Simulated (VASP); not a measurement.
# Sn2Ru (I4/mmm) in VASP: relaxation of shape and atoms at fixed volume with PBEsol

Aim: the relaxation of shape and atoms at fixed volume of Sn2Ru with PBEsol.

Everything below comes from runs of VASP 6.6.1. Logs are shortened: lines on timing, memory, paths and dates and some standing lists are left out, and cuts for length are marked.

### Step 1. The cell of the first run

It takes space group I4/mmm (No. 139, tetragonal). Conventional cell: a = 3.179 Å, b = 3.179 Å, c = 12.102 Å, α = 90.00°, β = 90.00°, γ = 90.00°. Within 3.7 Å of Ru (site symmetry 4/mmm) lie 8 Sn at 2.80 Å and 4 Ru at 3.18 Å. Sn (site symmetry 4mm) has 4 Ru at 2.80 Å and 9 Sn at 3.18 to 3.52 Å within 3.7 Å.

### Step 2. Relaxation of shape and atoms at fixed volume, PBEsol (20.38 Å³/atom)

Input file INCAR:

```
SYSTEM = Sn2Ru
ALGO     = Fast           ! electronic algorithm
EDIFF    = 1E-6           ! SCF threshold, eV
EDIFFG   = -0.01          ! ionic threshold
ENCUT    = 600            ! plane-wave cutoff, eV
GGA      = PS             ! functional
IBRION   = 2              ! ionic algorithm
ISIF     = 4              ! what is computed and relaxed
ISMEAR   = 0              ! smearing method
LASPH    = .True.         ! aspherical terms in the spheres
LCHARG   = .False.        ! write CHGCAR
LREAL    = .False.        ! projectors in reciprocal space
LWAVE    = .False.        ! write WAVECAR
NELM     = 80             ! most SCF steps
NSW      = 60             ! ionic steps
PREC     = Accurate       ! precision mode
SIGMA    = 0.05           ! smearing width, eV
```

Input file KPOINTS:

```
k-points
0
Gamma
  12 12 12
  0 0 0
```

Input file POSCAR:

```
Sn2Ru
1.0
   -1.5894460124      1.5894460124      6.0507769323
    1.5894460124     -1.5894460124      6.0507769323
    1.5894460124      1.5894460124     -6.0507769323
Ru Sn
1 2
Direct
    0.0000000000      0.0000000000      0.0000000000
    0.3621263519      0.3621263519      0.0000000000
    0.6378736481      0.6378736481      0.0000000000
```

Potentials or basis: VASP PAW PBE potentials, release 64 (Ru_pv, Sn_d).

The run is started by

```bash
> cat potpaw_PBE.64/Ru_pv/POTCAR potpaw_PBE.64/Sn_d/POTCAR > POTCAR
> mpirun -np 1 vasp_std > vasp.out
```

OUTCAR:

```text
SYSTEM = Sn2Ru
   EDIFF = 1E-6
   EDIFFG = -0.01
   ENCUT = 600
   GGA = PS
   IBRION = 2
   ISIF = 4
   ISMEAR = 0
   LASPH = .True.
   LREAL = .False.
   NELM = 80
   NSW = 60
   PREC = Accurate

 ion  position               nearest neighbor table
   1  0.000  0.000  0.000-   3 2.80   3 2.80   3 2.80   2 2.80   3 2.80   2 2.80   2 2.80   2 2.80

   2  0.362  0.362  0.000-   1 2.80   1 2.80   1 2.80   1 2.80   3 3.34   3 3.52   3 3.52   3 3.52
                             3 3.52
   3  0.638  0.638  0.000-   1 2.80   1 2.80   1 2.80   1 2.80   2 3.34   2 3.52   2 3.52   2 3.52
                             2 3.52

  LATTYP: Found a body centered tetragonal cell.
 ALAT       =     3.1788920248
 C/A-ratio  =     3.8068464642

  Lattice vectors:

 A1 = (  -1.5894460124,   1.5894460124,   6.0507769323)
 A2 = (   1.5894460124,  -1.5894460124,   6.0507769323)
 A3 = (   1.5894460124,   1.5894460124,  -6.0507769323)

Analysis of symmetry for initial positions (statically):
=====================================================================
 Subroutine PRICEL returns:
 Original cell was already a primitive cell.

 Routine SETGRP: Setting up the symmetry group for a
 body centered tetragonal supercell.

 Subroutine GETGRP returns: Found 16 space group operations
 (whereof 16 operations were pure point group operations)
 out of a pool of 16 trial point group operations.

The static configuration has the point symmetry D_4h.

Analysis of symmetry for dynamics (positions and initial velocities):
=====================================================================
 Subroutine PRICEL returns:
 Original cell was already a primitive cell.

 Routine SETGRP: Setting up the symmetry group for a
 body centered tetragonal supercell.

 Subroutine GETGRP returns: Found 16 space group operations
 (whereof 16 operations were pure point group operations)
 out of a pool of 16 trial point group operations.

The dynamic configuration has the point symmetry D_4h.

 Subroutine INISYM returns: Found 16 space group operations
 (whereof 16 operations are pure point group operations),
 and found     1 'primitive' translations

----------------------------------------------------------------------------------------

                                     Primitive cell

  volume of cell :      61.1452

  direct lattice vectors                    reciprocal lattice vectors
    -1.589446012  1.589446012  6.050776932     0.000000000  0.314575013  0.082634016
     1.589446012 -1.589446012  6.050776932     0.314575013  0.000000000  0.082634016
     1.589446012  1.589446012 -6.050776932     0.314575013  0.314575013  0.000000000

  length of vectors
     6.454810511  6.454810511  6.454810511     0.325247320  0.325247320  0.444876250

  position of ions in fractional coordinates (direct lattice)
     0.000000000  0.000000000  0.000000000
     0.362126352  0.362126352  0.000000000
     0.637873648  0.637873648  0.000000000

  ion indices of the primitive-cell ions
   primitive index   ion index
                 1           1
                 2           2
                 3           3

----------------------------------------------------------------------------------------

 KPOINTS: k-points

Automatic generation of k-mesh.
 Grid dimensions read from file:
 generate k-points for:   12   12   12

 Generating k-lattice:

  Cartesian coordinates                     Fractional coordinates (reciprocal lattice)
     0.000000000  0.026214584  0.006886168     0.083333333 -0.000000000  0.000000000
     0.026214584  0.000000000  0.006886168    -0.000000000  0.083333333  0.000000000
     0.026214584  0.026214584  0.000000000     0.000000000  0.000000000  0.083333333

  Length of vectors
     0.027103943  0.027103943  0.037073021

  Shift w.r.t. Gamma in fractional coordinates (k-lattice)
     0.000000000  0.000000000  0.000000000

 Subroutine IBZKPT returns following result:
 ===========================================

 Found    163 irreducible k-points:

 Following reciprocal coordinates:
            Coordinates               Weight
  0.000000  0.000000  0.000000      1.000000
  0.083333  0.000000  0.000000      8.000000
  0.166667 -0.000000  0.000000      8.000000
  0.250000 -0.000000  0.000000      8.000000
  0.333333 -0.000000  0.000000      8.000000
  0.416667  0.000000 -0.000000      8.000000
[... 16 lines left out ...]
  0.500000  0.166667  0.000000     16.000000
 -0.416667  0.166667  0.000000     16.000000
 [... further k-points ...]
   k-points           NKPTS =    163   k-points in BZ     NKDIM =    163   number of bands    NBANDS=     25
   number of dos      NEDOS =    301   number of ions     NIONS =      3
   total plane-waves  NPLWV = 157464
   dimension x,y,z NGX =    54 NGY =   54 NGZ =   54
   dimension x,y,z NGXF=   108 NGYF=  108 NGZF=  108
   ions per type =               1   2
   NGX,Y,Z   is equivalent  to a cutoff of  13.91, 13.91, 13.91 a.u.
   NGXF,Y,Z  is equivalent  to a cutoff of  27.82, 27.82, 27.82 a.u.
 SYSTEM =  Sn2Ru
   PREC   = accura    normal or accurate (medium, high low for compatibility)
   ISTART =      0    job   : 0-new  1-cont  2-samecut
   ICHARG =      2    charge: 1-file 2-atom 10-const
   ISPIN  =      1    spin polarized calculation?
   LNONCOLLINEAR =      F non collinear calculations
   LSORBIT =      F    spin-orbit coupling
   LASPH  =      T    aspherical Exc in radial PAW
   ENCUT  =  600.0 eV  44.10 Ry    6.64 a.u.  12.89 12.89 12.89*2*pi/ulx,y,z
   NELM   =     80;   NELMIN=  2; NELMDL= -5     # of ELM steps
   EDIFF  = 0.1E-05   stopping-criterion for ELM
   LREAL  =      F    real-space projection
   EDIFFG = -.1E-01   stopping-criterion for IOM
   NSW    =     60    number of steps for IOM
   IBRION =      2    ionic relax: 0-MD 1-quasi-New 2-CG
   NFREE  =      1    steps in history (QN), initial steepest desc. (CG)
   ISIF   =      4    stress and relaxation
   ISYM   =      2    0-nonsym 1-usesym 2-fastsym
   POTIM  = 0.5000    time-step for ionic-motion
   TEBEG  =    0.0;   TEEND  =   0.0 temperature during run
   PSTRESS=    0.0 pullay stress
   NELECT =      42.0000    total number of electrons
   NUPDOWN=      -1.0000    fix difference up-down
   EMIN   =  10.00;   EMAX   =-10.00  energy-range for DOS
   EFERMI =   0.00;   METHOD = LEGACY
   ISMEAR =     0;   SIGMA  =   0.05  broadening in eV -4-tet -1-fermi 0-gaus
   EFERMI_NEDOS =   21; number of points for ismear=-14 and -15
   IALGO  =     68    algorithm
   IMIX   =      4    mixing-type and parameters
     AMIX     =   0.40;   BMIX     =  1.00
     AMIX_MAG =   1.60;   BMIX_MAG =  1.00
  volume/ion in A,a.u.               =      20.38       137.54
  Fermi-wavevector in a.u.,A,eV,Ry     =   1.444454  2.729622 28.387837  2.086447
  Thomas-Fermi vector in A             =   2.562747
   LORBIT       =      0    0 simple, 1 ext, 2 COOP (PROOUT), +10 PAW based schemes
   GGA     = PS    functional components
   LHFCALC =     F    Hartree Fock is set to
   AEXX    =    0.0000 exact exchange contribution
   IVDW    =     0    specifies the selected vdW correction
   LEPSILON=     F    determine dielectric tensor
   LRPA    =     F    only Hartree local field effects (RPA)
 conjugate gradient relaxation of ions
 non-spin polarized calculation
 RMM-DIIS sequential band-by-band and
 Gauss-broadening in eV      SIGMA  =   0.05
  energy-cutoff  :      600.00
  volume of cell :       61.15
 maximum number of plane-waves:      2058
 NGX is ok and might be reduce to    54
   NGX = 25   NGY = 25   NGZ = 25

--------------------------------------- Ionic step        1  -------------------------------------------

 number of electron      42.0000000 magnetization

 Free energy of the ion-electron system (eV)
  ---------------------------------------------------
  ext. energy  EPLUGINS =         0.00000000
  ---------------------------------------------------
  free energy    TOTEN  =       -18.62736123 eV

  energy without entropy =      -18.62508821  energy(sigma->0) =      -18.62622472

------------------------ aborting loop because EDIFF is reached ----------------------------------------

  FORCE on cell =-STRESS in cart. coord.  units (eV):
  Direction    XX          YY          ZZ          XY          YZ          ZX
  --------------------------------------------------------------------------------------
  -------------------------------------------------------------------------------------
  Total       -0.8698632     -0.8698632     -0.8052823      0.0000000     -0.0000000      0.0000000
  in kB      -22.7928608    -22.7928608    -21.1006610      0.0000000     -0.0000000      0.0000000
  external PRESSURE =     -22.2287942 kB  Pullay stress =       0.0000000 kB
[... 207 lines left out ...]
  energy  without entropy=      -18.6277715863  energy(sigma->0) =      -18.62892737

--------------------------------------- Ionic step        7  -------------------------------------------

 number of electron      41.9999997 magnetization

 Free energy of the ion-electron system (eV)
  ---------------------------------------------------
  ext. energy  EPLUGINS =         0.00000000
  ---------------------------------------------------
  free energy    TOTEN  =       -18.63011698 eV

  energy without entropy =      -18.62782033  energy(sigma->0) =      -18.62896865

 E-fermi :   9.7934     XC(G=0): -11.8138

 val. band max:        9.7854044260   @ k =  -0.4167   0.4167   0.0000
 cond. band min:       9.7950390881   @ k =  -0.2500   0.3333   0.0833
 fundamental gap:      0.0096346621
 Fermi energy:         9.7933695215

 k-point     1 :       0.0000    0.0000    0.0000
  band No.  band energies     occupation
      1     -32.1790      2.00000
      2     -32.1790      2.00000
      3     -32.0734      2.00000
      4     -11.4353      2.00000
      5     -11.4254      2.00000
      6     -11.2902      2.00000
[... 661 lines left out ...]
     24      14.2711      0.00000
     25      15.1345      0.00000

 [... further k-points ...]

------------------------ aborting loop because EDIFF is reached ----------------------------------------

  FORCE on cell =-STRESS in cart. coord.  units (eV):
  Direction    XX          YY          ZZ          XY          YZ          ZX
  --------------------------------------------------------------------------------------
  -------------------------------------------------------------------------------------
  Total       -0.5613437     -0.5613437     -0.5747216      0.0000000     -0.0000000     -0.0000000
  in kB      -14.7087836    -14.7087836    -15.0593214      0.0000000     -0.0000000     -0.0000000
  external PRESSURE =     -14.8256295 kB  Pullay stress =       0.0000000 kB
[... 18 lines left out ...]
  FREE ENERGIE OF THE ION-ELECTRON SYSTEM (eV)
  ---------------------------------------------------
  free  energy   TOTEN  =       -18.6301169756 eV

  energy  without entropy=      -18.6278203269  energy(sigma->0) =      -18.62896865

 reached required accuracy - stopping structural energy minimisation
```

Run time: 73 min. Hardware: 1 thread of Intel Xeon Platinum 8259CL at 2.50GHz (Skylake/Cascade Lake), shared host; peak memory 0.62 GiB.

What came out:

```yaml
Free_energy: -18.6301 eV
Energy_gained_by_relaxing: 0.9 meV/atom
Ionic_steps: 7
Pressure_after_relaxing: -1.5 GPa
Largest_force_after_relaxing: 0.005 eV/Å
Band_gap_on_the_k_mesh: zero (bands 21 and 22 overlap by 1.46 eV)
```

Forces on the atoms (eV/Å):
```
Ru   0.000  0.000  0.000
Sn   0.000  0.000  0.005
Sn   0.000  0.000 -0.005
```

Step by step:
```tsv
step	energy change (eV)	largest force (eV/Å)	pressure (GPa)	volume (Å³)
1	0.0000	0.1534	-2.22	61.15
2	-0.0017	0.0659	-1.85	61.15
3	-0.0022	0.0053	-1.64	61.15
4	-0.0022	0.0099	-1.62	61.15
5	-0.0026	0.0043	-1.54	61.15
6	-0.0027	0.0038	-1.45	61.15
7	-0.0028	0.0048	-1.48	61.15
```

Final structure:
```xyz
3
Lattice="-1.5840 1.5840 6.0924 1.5840 -1.5840 6.0924 1.5840 1.5840 -6.0924" Properties=species:S:1:pos:R:3 pbc="T T T"
Ru    0.0000    0.0000    0.0000
Sn    0.0000    0.0000    4.4288
Sn    0.0000    0.0000    7.7560
```

Caveat: the PAW data sets were made with another functional, which shifts forces and pressure a little; spin-orbit coupling is left out, which moves the levels of the heavy elements.
